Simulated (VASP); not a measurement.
# LuCrGa4Ir (P4/mmm) in VASP: single point with PBEsol

Aim: the single point of LuCrGa4Ir with PBEsol.

All numbers are computed with VASP 6.6.1; they aren't measurements. Logs are shortened: lines on timing, memory, paths and dates and some standing lists are left out, and cuts for length are marked.

## Step 1: The structure

It takes space group P4/mmm (No. 123, tetragonal). The conventional cell has a = 4.266 Å, b = 4.266 Å, c = 6.590 Å, α = 90.00°, β = 90.00°, γ = 90.00°. Ir (site symmetry 4/mmm) is surrounded by 8 Ga at 2.54 Å. Lu (site symmetry 4/mmm) has 8 Ga at 2.87 Å and 4 Cr at 3.02 Å and 2 Ir at 3.29 Å as nearest neighbours. Around Ga (site symmetry 2mm) lie 2 Ir at 2.54 Å and 1 Ga at 2.75 Å and 2 Lu at 2.87 Å and 2 Cr at 2.87 Å. Cr (site symmetry 4/mmm) has 8 Ga at 2.87 Å and 4 Lu at 3.02 Å as nearest neighbours.

The cell comes from a database or a generator and needn't be the stable form of this composition.

## Step 2: Single point, PBEsol, collinear spin, typed start

Contents of INCAR:

```
  PREC = Accurate
  ENCUT = 520
  EDIFF = 1E-7
  ISMEAR = -1
  SIGMA = 0.03
  LREAL = F
  LASPH = T
  NELM = 150
  ALGO = Normal
  ISIF = 2
  LWAVE = F
  LCHARG = T
  ISPIN = 2
  MAGMOM = 0 0 0 0 0 0 3.4
  LORBIT = 11
  LMAXMIX = 4
  GGA = PS
  LVHAR = T
  NBANDS = 62
  KPAR = 4
```

Contents of KPOINTS:

```
Automatic mesh
0
Gamma
  8 8 6
```

Contents of POSCAR:

```
LuCrGa4Ir
1.0
    4.2656160250      0.0000000000      0.0000000000
    0.0000000000      4.2656160250      0.0000000000
    0.0000000000      0.0000000000      6.5898990069
Ir Lu Ga Cr
1 1 4 1
Direct
    0.0000000000      0.0000000000      0.5000000000
    0.0000000000      0.0000000000      0.0000000000
    0.5000000000      0.0000000000      0.7084164372
    0.0000000000      0.5000000000      0.7084164372
    0.5000000000      0.0000000000      0.2915835628
    0.0000000000      0.5000000000      0.2915835628
    0.5000000000      0.5000000000      0.0000000000
```

Potentials or basis: VASP PAW PBE potentials, release 64 (Ir, Lu, Ga_d, Cr_pv).

Launch:

```console
$ cat potpaw_PBE.64/Ir/POTCAR potpaw_PBE.64/Lu/POTCAR potpaw_PBE.64/Ga_d/POTCAR potpaw_PBE.64/Cr_pv/POTCAR > POTCAR
$ mpirun -np 4 vasp_std > vasp.out
```

OUTCAR:

```text
PREC = Accurate
   ENCUT = 520
   EDIFF = 1E-7
   ISMEAR = -1
   LREAL = F
   LASPH = T
   NELM = 150
   ISIF = 2
   ISPIN = 2
   LORBIT = 11
   GGA = PS

 ion  position               nearest neighbor table
   1  0.000  0.000  0.500-   3 2.54   4 2.54   5 2.54   6 2.54   4 2.54   6 2.54   3 2.54   5 2.54
                             2 3.29   2 3.29
   2  0.000  0.000  0.000-   3 2.87   4 2.87   5 2.87   6 2.87   4 2.87   6 2.87   3 2.87   5 2.87
                             7 3.02   7 3.02   7 3.02   7 3.02   1 3.29   1 3.29
   3  0.500  0.000  0.708-   1 2.54   1 2.54   5 2.75   7 2.87   7 2.87   2 2.87   2 2.87
   4  0.000  0.500  0.708-   1 2.54   1 2.54   6 2.75   7 2.87   2 2.87   2 2.87   7 2.87
   5  0.500  0.000  0.292-   1 2.54   1 2.54   3 2.75   7 2.87   7 2.87   2 2.87   2 2.87
   6  0.000  0.500  0.292-   1 2.54   1 2.54   4 2.75   7 2.87   2 2.87   2 2.87   7 2.87
   7  0.500  0.500  0.000-   3 2.87   4 2.87   5 2.87   6 2.87   3 2.87   5 2.87   4 2.87   6 2.87
                             2 3.02   2 3.02   2 3.02   2 3.02

  LATTYP: Found a simple tetragonal cell.
 ALAT       =     4.2656160250
 C/A-ratio  =     1.5448879994

  Lattice vectors:

 A1 = (   4.2656160250,   0.0000000000,   0.0000000000)
 A2 = (   0.0000000000,   4.2656160250,   0.0000000000)
 A3 = (   0.0000000000,   0.0000000000,   6.5898990069)

Analysis of symmetry for initial positions (statically):
=====================================================================
 Subroutine PRICEL returns:
 Original cell was already a primitive cell.

 Routine SETGRP: Setting up the symmetry group for a
 simple tetragonal supercell.

 Subroutine GETGRP returns: Found 16 space group operations
 (whereof 16 operations were pure point group operations)
 out of a pool of 16 trial point group operations.

The static configuration has the point symmetry D_4h.

Analysis of symmetry for dynamics (positions and initial velocities):
=====================================================================
 Subroutine PRICEL returns:
 Original cell was already a primitive cell.

 Routine SETGRP: Setting up the symmetry group for a
 simple tetragonal supercell.

 Subroutine GETGRP returns: Found 16 space group operations
 (whereof 16 operations were pure point group operations)
 out of a pool of 16 trial point group operations.

The dynamic configuration has the point symmetry D_4h.

Analysis of structural, dynamic, and magnetic symmetry:
=====================================================================
 Subroutine PRICEL returns:
 Original cell was already a primitive cell.

 Routine SETGRP: Setting up the symmetry group for a
 simple tetragonal supercell.

 Subroutine GETGRP returns: Found 16 space group operations
 (whereof 16 operations were pure point group operations)
 out of a pool of 16 trial point group operations.

The overall configuration has the point symmetry D_4h.

 Subroutine INISYM returns: Found 16 space group operations
 (whereof 16 operations are pure point group operations),
 and found     1 'primitive' translations

----------------------------------------------------------------------------------------

                                     Primitive cell

  volume of cell :     119.9064

  direct lattice vectors                    reciprocal lattice vectors
     4.265616025  0.000000000  0.000000000     0.234432728  0.000000000  0.000000000
     0.000000000  4.265616025  0.000000000     0.000000000  0.234432728  0.000000000
     0.000000000  0.000000000  6.589899007     0.000000000  0.000000000  0.151747394

  length of vectors
     4.265616025  4.265616025  6.589899007     0.234432728  0.234432728  0.151747394

  position of ions in fractional coordinates (direct lattice)
     0.000000000  0.000000000  0.500000000
     0.000000000  0.000000000  0.000000000
     0.500000000  0.000000000  0.708416437
     0.000000000  0.500000000  0.708416437
     0.500000000  0.000000000  0.291583563
     0.000000000  0.500000000  0.291583563
     0.500000000  0.500000000  0.000000000
[... 65 lines left out ...]
   number of dos      NEDOS =    301   number of ions     NIONS =      7
   total plane-waves  NPLWV =  51200
   dimension x,y,z NGX =    32 NGY =   32 NGZ =   50
   dimension x,y,z NGXF=    64 NGYF=   64 NGZF=  100
   ions per type =               1   1   4   1
   NGX,Y,Z   is equivalent  to a cutoff of  12.47, 12.47, 12.61 a.u.
   NGXF,Y,Z  is equivalent  to a cutoff of  24.94, 24.94, 25.23 a.u.
 SYSTEM =  unknown system
   PREC   = accura    normal or accurate (medium, high low for compatibility)
   ISTART =      0    job   : 0-new  1-cont  2-samecut
   ICHARG =      2    charge: 1-file 2-atom 10-const
   ISPIN  =      2    spin polarized calculation?
   LNONCOLLINEAR =      F non collinear calculations
   LSORBIT =      F    spin-orbit coupling
   LASPH  =      T    aspherical Exc in radial PAW
   ENCUT  =  520.0 eV  38.22 Ry    6.18 a.u.   7.93  7.93 12.25*2*pi/ulx,y,z
   NELM   =    150;   NELMIN=  2; NELMDL= -5     # of ELM steps
   EDIFF  = 0.1E-06   stopping-criterion for ELM
   LREAL  =      F    real-space projection
   EDIFFG = 0.1E-05   stopping-criterion for IOM
   NSW    =      0    number of steps for IOM
   IBRION =     -1    ionic relax: 0-MD 1-quasi-New 2-CG
   NFREE  =      0    steps in history (QN), initial steepest desc. (CG)
   ISIF   =      2    stress and relaxation
   ISYM   =      2    0-nonsym 1-usesym 2-fastsym
   POTIM  = 0.5000    time-step for ionic-motion
   TEBEG  =    0.0;   TEEND  =   0.0 temperature during run
   PSTRESS=    0.0 pullay stress
   NELECT =      98.0000    total number of electrons
   NUPDOWN=      -1.0000    fix difference up-down
   EMIN   =  10.00;   EMAX   =-10.00  energy-range for DOS
   EFERMI =   0.00;   METHOD = LEGACY
   ISMEAR =    -1;   SIGMA  =   0.03  broadening in eV -4-tet -1-fermi 0-gaus
   EFERMI_NEDOS =   21; number of points for ismear=-14 and -15
   IALGO  =     38    algorithm
   IMIX   =      4    mixing-type and parameters
     AMIX     =   0.40;   BMIX     =  1.00
     AMIX_MAG =   1.60;   BMIX_MAG =  1.00
  volume/ion in A,a.u.               =      17.13       115.60
  Fermi-wavevector in a.u.,A,eV,Ry     =   1.530627  2.892466 31.875997  2.342820
  Thomas-Fermi vector in A             =   2.638084
   LORBIT       =     11    0 simple, 1 ext, 2 COOP (PROOUT), +10 PAW based schemes
   GGA     = PS    functional components
   LHFCALC =     F    Hartree Fock is set to
   AEXX    =    0.0000 exact exchange contribution
   IVDW    =     0    specifies the selected vdW correction
   LEPSILON=     F    determine dielectric tensor
   LRPA    =     F    only Hartree local field effects (RPA)
 spin polarized calculation
  energy-cutoff  :      520.00
  volume of cell :      119.91
 maximum number of plane-waves:      3248
 NGX is ok and might be reduce to    32
   NGX = 15   NGY = 15   NGZ = 25

 number of electron      97.9999999 magnetization       3.9854712

 Free energy of the ion-electron system (eV)
  ---------------------------------------------------
  ext. energy  EPLUGINS =         0.00000000
  ---------------------------------------------------
  free energy    TOTEN  =       -40.59662847 eV

  energy without entropy =      -40.58634165  energy(sigma->0) =      -40.59148506

 E-fermi :   6.0399     XC(G=0): -12.0137

 val. band max:        6.0379096647   @ k =   0.2500   0.2500   0.1667
 cond. band min:       6.0416394220   @ k =   0.1250   0.1250   0.5000
 fundamental gap:      0.0037297572
 Fermi energy:         6.0398591306

 spin component 1

 k-point     1 :       0.0000    0.0000    0.0000
  band No.  band energies     occupation
      1     -49.6461      1.00000
      2     -37.9190      1.00000
      3     -37.9190      1.00000
      4     -37.8709      1.00000
      5     -20.4143      1.00000
      6     -20.3872      1.00000
[... 1525 lines left out ...]
     60      11.2965      0.00000
     61      11.4906      0.00000

 [... further k-points ...]

 spin component 2

 k-point     1 :       0.0000    0.0000    0.0000
  band No.  band energies     occupation
      1     -49.6284      1.00000
      2     -34.5722      1.00000
      3     -34.5722      1.00000
      4     -34.5387      1.00000
      5     -20.4124      1.00000
      6     -20.3510      1.00000
[... 1525 lines left out ...]
     60      11.5000      0.00000
     61      11.6828      0.00000

 [... further k-points ...]

 [bands above 61 left out]

------------------------ aborting loop because EDIFF is reached ----------------------------------------

  FORCE on cell =-STRESS in cart. coord.  units (eV):
  Direction    XX          YY          ZZ          XY          YZ          ZX
  --------------------------------------------------------------------------------------
  -------------------------------------------------------------------------------------
  Total        0.4376039      0.4376039      0.1094014      0.0000000     -0.0000000      0.0000000
  in kB        5.8472204      5.8472204      1.4618108      0.0000000     -0.0000000      0.0000000
  external PRESSURE =       4.3854172 kB  Pullay stress =       0.0000000 kB

 VOLUME and BASIS-vectors are now :
 -----------------------------------------------------------------------------
  energy-cutoff  :      520.00
  volume of cell :      119.91
      direct lattice vectors                 reciprocal lattice vectors
     4.265616025  0.000000000  0.000000000     0.234432728  0.000000000  0.000000000
     0.000000000  4.265616025  0.000000000     0.000000000  0.234432728  0.000000000
     0.000000000  0.000000000  6.589899007     0.000000000  0.000000000  0.151747394

 POSITION                                       TOTAL-FORCE (eV/Angst)
 -----------------------------------------------------------------------------------
      0.00000      0.00000      3.29495        -0.000000     -0.000000     -0.000000
      0.00000      0.00000      0.00000        -0.000000     -0.000000     -0.000000
      2.13281      0.00000      4.66839        -0.000000     -0.000000     -0.046932
      0.00000      2.13281      4.66839         0.000000      0.000000     -0.046932
      2.13281      0.00000      1.92151         0.000000     -0.000000      0.046932
      0.00000      2.13281      1.92151         0.000000     -0.000000      0.046932
      2.13281      2.13281      0.00000        -0.000000     -0.000000     -0.000000
 -----------------------------------------------------------------------------------
    total drift:                                0.000000     -0.000000     -0.000000

  FREE ENERGIE OF THE ION-ELECTRON SYSTEM (eV)
  ---------------------------------------------------
  free  energy   TOTEN  =       -40.5966284710 eV

  energy  without entropy=      -40.5863416480  energy(sigma->0) =      -40.59148506

 total charge

# of ion       s       p       d       f       tot
--------------------------------------------------
    1        0.677   0.659   7.245   0.000   8.582
    2        2.246   6.098   1.069  13.982  23.394
    3        0.907   0.802   9.992   0.000  11.701
    4        0.907   0.802   9.992   0.000  11.701
    5        0.907   0.802   9.992   0.000  11.701
    6        0.907   0.802   9.992   0.000  11.701
    7        0.315   6.211   4.071   0.000  10.597
--------------------------------------------------
tot          6.866  16.177  52.352  13.982  89.377

 magnetization (x)

# of ion       s       p       d       f       tot
--------------------------------------------------
    1        0.007   0.028   0.027   0.000   0.061
    2       -0.003   0.011   0.040   0.010   0.057
    3       -0.007  -0.006   0.009   0.000  -0.004
    4       -0.007  -0.006   0.009   0.000  -0.004
    5       -0.007  -0.006   0.009   0.000  -0.004
    6       -0.007  -0.006   0.009   0.000  -0.004
    7        0.048   0.056   3.334   0.000   3.438
--------------------------------------------------
tot          0.022   0.072   3.436   0.010   3.540
```

Wall time 7.3 min (4 MPI ranks of Intel Xeon Platinum 8488C (Sapphire Rapids), shared host); peak memory 0.76 GiB.

What came out:

| Quantity | Value |
| --- | --- |
| Free energy | -40.5966 eV |
| Pressure | 0.4 GPa |
| Largest force | 0.047 eV/Å |
| Band gap on the k mesh | none (metal or under the smearing width) |
| Net moment | 3.99 μB per cell |
| Site moments | Ir +0.06; Lu +0.06; Ga -0.00; Cr +3.44 μB |
| Valence electrons inside the program's atomic spheres | Ir 8.58; Lu 23.39; Ga 11.70; Cr 10.60 |

Forces on the atoms (eV/Å):
```
Ir   0.000  0.000  0.000
Lu   0.000  0.000  0.000
Ga   0.000  0.000 -0.047
Ga   0.000  0.000 -0.047
Ga   0.000  0.000  0.047
Ga   0.000  0.000  0.047
Cr   0.000  0.000  0.000
```

Caveat: the PAW data sets were made with another functional, which shifts forces and pressure a little. The run has no spin-orbit coupling, so splittings on Ir, Lu are missing.
